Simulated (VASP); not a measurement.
# K2LiScI6 (Fm-3m) in VASP: single point with PBEsol

Aim: the single point of K2LiScI6 with PBEsol.

Everything below comes from runs of VASP 6.6.1. Logs are shortened: lines on timing, memory, paths and dates and some standing lists are left out, and cuts for length are marked.

## (1) The cell of the first run

The structure is cubic, space group Fm-3m (No. 225). The conventional cell has a = 11.216 Å, b = 11.216 Å, c = 11.216 Å, α = 90.00°, β = 90.00°, γ = 90.00°. K (site symmetry -43m) has 12 I at 3.97 Å and 4 Li at 4.86 Å and 4 Sc at 4.86 Å within 5.2 Å. Within 3.7 Å of Li (site symmetry m-3m) lie 6 I at 2.80 Å. Within 3.7 Å of Sc (site symmetry m-3m) lie 6 I at 2.81 Å. I (site symmetry 4mm) has 1 Li at 2.80 Å and 1 Sc at 2.81 Å within 3.7 Å.

## (2) Single point, PBEsol

INCAR

```
PREC     = Accurate       # precision mode
ENCUT    = 520            # plane-wave cutoff, eV
EDIFF    = 1E-6           # SCF threshold, eV
ISMEAR   = -1             # smearing method
SIGMA    = 0.02           # smearing width, eV
LREAL    = F              # projectors in reciprocal space
LASPH    = T              # aspherical terms in the spheres
NELM     = 100            # most SCF steps
ALGO     = Normal         # electronic algorithm
ISIF     = 2              # what is computed and relaxed
LWAVE    = F              # write WAVECAR
LCHARG   = F              # write CHGCAR
GGA      = PS             # functional
NBANDS   = 48             # bands
```

KPOINTS

```
regular mesh
0
Gamma
  4 4 4
```

POSCAR

```
K2LiScI6
1.0
    0.0000000000      5.6080011797      5.6080011797
    5.6080011797      0.0000000000      5.6080011797
    5.6080011797      5.6080011797      0.0000000000
K Li Sc I
2 1 1 6
Direct
    0.2500000000      0.2500000000      0.2500000000
    0.7500000000      0.7500000000      0.7500000000
    0.0000000000      0.0000000000      0.0000000000
    0.5000000000      0.5000000000      0.5000000000
    0.2494665645      0.7505334355      0.7505334355
    0.2494665645      0.7505334355      0.2494665645
    0.7505334355      0.2494665645      0.7505334355
    0.7505334355      0.2494665645      0.2494665645
    0.7505334355      0.7505334355      0.2494665645
    0.2494665645      0.2494665645      0.7505334355
```

Potentials or basis: VASP PAW PBE potentials, release 64 (K_sv, Li_sv, Sc_sv, I).

Launch:

```console
$ cat potpaw_PBE.64/K_sv/POTCAR potpaw_PBE.64/Li_sv/POTCAR potpaw_PBE.64/Sc_sv/POTCAR potpaw_PBE.64/I/POTCAR > POTCAR
$ mpirun -np 1 vasp_std > vasp.out
```

OUTCAR:

```text
PREC = Accurate
   ENCUT = 520
   EDIFF = 1E-6
   ISMEAR = -1
   LREAL = F
   LASPH = T
   NELM = 100
   ISIF = 2
   GGA = PS

 ion  position               nearest neighbor table
   1  0.250  0.250  0.250-
   2  0.750  0.750  0.750-
   3  0.000  0.000  0.000-   5 2.80   6 2.80   7 2.80   8 2.80   9 2.80  10 2.80
   4  0.500  0.500  0.500-   5 2.81   6 2.81   7 2.81   8 2.81   9 2.81  10 2.81
   5  0.249  0.751  0.751-   3 2.80   4 2.81
   6  0.249  0.751  0.249-   3 2.80   4 2.81
   7  0.751  0.249  0.751-   3 2.80   4 2.81
   8  0.751  0.249  0.249-   3 2.80   4 2.81
   9  0.751  0.751  0.249-   3 2.80   4 2.81
  10  0.249  0.249  0.751-   3 2.80   4 2.81

  LATTYP: Found a face centered cubic cell.
 ALAT       =    11.2160023594

  Lattice vectors:

 A1 = (   0.0000000000,   5.6080011797,   5.6080011797)
 A2 = (   5.6080011797,   0.0000000000,   5.6080011797)
 A3 = (   5.6080011797,   5.6080011797,   0.0000000000)

Analysis of symmetry for initial positions (statically):
=====================================================================
 Subroutine PRICEL returns:
 Original cell was already a primitive cell.

 Routine SETGRP: Setting up the symmetry group for a
 face centered cubic supercell.

 Subroutine GETGRP returns: Found 48 space group operations
 (whereof 48 operations were pure point group operations)
 out of a pool of 48 trial point group operations.

The static configuration has the point symmetry O_h .

Analysis of symmetry for dynamics (positions and initial velocities):
=====================================================================
 Subroutine PRICEL returns:
 Original cell was already a primitive cell.

 Routine SETGRP: Setting up the symmetry group for a
 face centered cubic supercell.

 Subroutine GETGRP returns: Found 48 space group operations
 (whereof 48 operations were pure point group operations)
 out of a pool of 48 trial point group operations.

The dynamic configuration has the point symmetry O_h .

 Subroutine INISYM returns: Found 48 space group operations
 (whereof 48 operations are pure point group operations),
 and found     1 'primitive' translations

[... 97 lines left out ...]
   IBRION =     -1    ionic relax: 0-MD 1-quasi-New 2-CG
   NFREE  =      0    steps in history (QN), initial steepest desc. (CG)
   ISIF   =      2    stress and relaxation
   ISYM   =      2    0-nonsym 1-usesym 2-fastsym
   POTIM  = 0.5000    time-step for ionic-motion
   TEBEG  =    0.0;   TEEND  =   0.0 temperature during run
   PSTRESS=    0.0 pullay stress
   NELECT =      74.0000    total number of electrons
   NUPDOWN=      -1.0000    fix difference up-down
   EMIN   =  10.00;   EMAX   =-10.00  energy-range for DOS
   EFERMI =   0.00;   METHOD = LEGACY
   ISMEAR =    -1;   SIGMA  =   0.02  broadening in eV -4-tet -1-fermi 0-gaus
   EFERMI_NEDOS =   21; number of points for ismear=-14 and -15
   IALGO  =     38    algorithm
   IMIX   =      4    mixing-type and parameters
     AMIX     =   0.40;   BMIX     =  1.00
     AMIX_MAG =   1.60;   BMIX_MAG =  1.00
  volume/ion in A,a.u.               =      35.27       238.04
  Fermi-wavevector in a.u.,A,eV,Ry     =   0.972749  1.838228 12.874376  0.946240
  Thomas-Fermi vector in A             =   2.103072
   LORBIT       =      0    0 simple, 1 ext, 2 COOP (PROOUT), +10 PAW based schemes
   GGA     = PS    functional components
   LHFCALC =     F    Hartree Fock is set to
   AEXX    =    0.0000 exact exchange contribution
   IVDW    =     0    specifies the selected vdW correction
   LEPSILON=     F    determine dielectric tensor
   LRPA    =     F    only Hartree local field effects (RPA)
 non-spin polarized calculation
  energy-cutoff  :      520.00
  volume of cell :      352.74
 maximum number of plane-waves:      9558
 NGX is ok and might be reduce to    60
   NGX = 29   NGY = 29   NGZ = 29

 number of electron      74.0000010 magnetization

 Free energy of the ion-electron system (eV)
  ---------------------------------------------------
  ext. energy  EPLUGINS =         0.00000000
  ---------------------------------------------------
  free energy    TOTEN  =       -34.08335429 eV

  energy without entropy =      -34.08335429  energy(sigma->0) =      -34.08335429

 E-fermi :   2.7083     XC(G=0):  -8.2462

 val. band max:        2.2016046859   @ k =   0.0000   0.0000   0.0000
 cond. band min:       4.1521702417   @ k =   0.0000   0.0000   0.0000
 fundamental gap:      1.9505655558
 Fermi energy:         2.7083448502

 k-point     1 :       0.0000    0.0000    0.0000
  band No.  band energies     occupation
      1     -47.1696      2.00000
      2     -42.8330      2.00000
      3     -27.4170      2.00000
      4     -27.4166      2.00000
      5     -25.8899      2.00000
      6     -25.8899      2.00000
[... 397 lines left out ...]
     47       8.0947      0.00000
     48       8.2568      0.00000

------------------------ aborting loop because EDIFF is reached ----------------------------------------

  FORCE on cell =-STRESS in cart. coord.  units (eV):
  Direction    XX          YY          ZZ          XY          YZ          ZX
  --------------------------------------------------------------------------------------
  -------------------------------------------------------------------------------------
  Total        2.9430398      2.9430398      2.9430398     -0.0000000     -0.0000000     -0.0000000
  in kB       13.3675689     13.3675689     13.3675689     -0.0000000     -0.0000000     -0.0000000
  external PRESSURE =      13.3675689 kB  Pullay stress =       0.0000000 kB

 VOLUME and BASIS-vectors are now :
 -----------------------------------------------------------------------------
  energy-cutoff  :      520.00
  volume of cell :      352.74
      direct lattice vectors                 reciprocal lattice vectors
     0.000000000  5.608001180  5.608001180    -0.089158326  0.089158326  0.089158326
     5.608001180  0.000000000  5.608001180     0.089158326 -0.089158326  0.089158326
     5.608001180  5.608001180  0.000000000     0.089158326  0.089158326 -0.089158326

 POSITION                                       TOTAL-FORCE (eV/Angst)
 -----------------------------------------------------------------------------------
      2.80400      2.80400      2.80400         0.000000      0.000000     -0.000000
      8.41200      8.41200      8.41200        -0.000000     -0.000000     -0.000000
      0.00000      0.00000      0.00000         0.000000      0.000000     -0.000000
      5.60800      5.60800      5.60800         0.000000      0.000000     -0.000000
      8.41798      5.60800      5.60800         0.009062      0.000000     -0.000000
      5.60800      2.79802      5.60800         0.000000     -0.009062     -0.000000
      5.60800      8.41798      5.60800         0.000000      0.009062     -0.000000
      2.79802      5.60800      5.60800        -0.009062      0.000000     -0.000000
      5.60800      5.60800      8.41798         0.000000      0.000000      0.009062
      5.60800      5.60800      2.79802         0.000000      0.000000     -0.009062
 -----------------------------------------------------------------------------------
    total drift:                               -0.000000     -0.000000     -0.000000

  FREE ENERGIE OF THE ION-ELECTRON SYSTEM (eV)
  ---------------------------------------------------
  free  energy   TOTEN  =       -34.0833542854 eV

  energy  without entropy=      -34.0833542854  energy(sigma->0) =      -34.08335429
```

OSZICAR:

```text
N       E                     dE             d eps       ncg     rms          rms(c)
DAV:   1     0.695640042376E+03    0.69564E+03   -0.29390E+04   776   0.134E+03
DAV:   2     0.341856682120E+02   -0.66145E+03   -0.64643E+03   912   0.342E+02
DAV:   3    -0.313396009757E+02   -0.65525E+02   -0.64856E+02  1088   0.110E+02
DAV:   4    -0.357879600367E+02   -0.44484E+01   -0.44305E+01  1216   0.304E+01
DAV:   5    -0.361280211850E+02   -0.34006E+00   -0.33975E+00  1272   0.637E+00    0.940E+00
DAV:   6    -0.341800766449E+02    0.19479E+01   -0.42631E+00  1088   0.150E+01    0.539E+00
DAV:   7    -0.341138041380E+02    0.66273E-01   -0.49446E-01   960   0.293E+00    0.278E+00
DAV:   8    -0.340837301694E+02    0.30074E-01   -0.12988E-01  1184   0.152E+00    0.769E-01
DAV:   9    -0.340832884943E+02    0.44168E-03   -0.23994E-02  1280   0.680E-01    0.308E-01
DAV:  10    -0.340833522456E+02   -0.63751E-04   -0.19387E-03  1264   0.266E-01    0.166E-01
DAV:  11    -0.340833429119E+02    0.93336E-05   -0.75332E-04  1136   0.173E-01    0.438E-02
DAV:  12    -0.340833651516E+02   -0.22240E-04   -0.28658E-04  1144   0.126E-01    0.382E-02
DAV:  13    -0.340833547926E+02    0.10359E-04   -0.84765E-05  1064   0.764E-02    0.242E-02
DAV:  14    -0.340833546150E+02    0.17762E-06   -0.11799E-05  1144   0.285E-02    0.956E-03
DAV:  15    -0.340833542854E+02    0.32961E-06   -0.81650E-07   712   0.772E-03
   1 F= -.34083354E+02 E0= -.34083354E+02  d E =-.106972E-11
```

stdout:

```text
POSCAR found type information on POSCAR K LiScI
 POSCAR found :  4 types and      10 ions
 scaLAPACK will be used
 -----------------------------------------------------------------------------
|                                                                             |
|                                                                             |
|     You enforced a specific xc type in the INCAR file but a different       |
|     I HOPE YOU KNOW WHAT YOU ARE DOING!                                     |
|                                                                             |
 -----------------------------------------------------------------------------

 LDA part: xc-table for (Slater+PW92), standard interpolation
 POSCAR, INCAR and KPOINTS ok, starting setup
 FFT: planning ... GRIDC
 FFT: planning ... GRID_SOFT
 FFT: planning ... GRID
 WAVECAR not read
 entering main loop
```

Run time: 3.5 min. Hardware: 1 thread of Intel Xeon Platinum 8259CL at 2.50GHz (Skylake/Cascade Lake), shared host; peak memory 0.53 GiB.

Results:

| Property | Result |
| --- | --- |
| Free energy | -34.0834 eV |
| Largest force | 0.009 eV/Å |
| Band gap on the k mesh | 1.95 eV |

Forces in eV/Å, atoms in the order of the input:
```
K    0.000  0.000  0.000
K    0.000  0.000  0.000
Li   0.000  0.000  0.000
Sc   0.000  0.000  0.000
I    0.009  0.000  0.000
I    0.000 -0.009  0.000
I    0.000  0.009  0.000
I   -0.009  0.000  0.000
I    0.000  0.000  0.009
I    0.000  0.000 -0.009
```

Caveat: the cutoff is under 1.25 times the usual one of these potentials, so pressure, stress and relaxed cells hold a basis-set (Pulay) error; the PAW data sets were made with another functional, which shifts forces and pressure a little; spin-orbit coupling is left out, which moves the levels of the heavy elements.
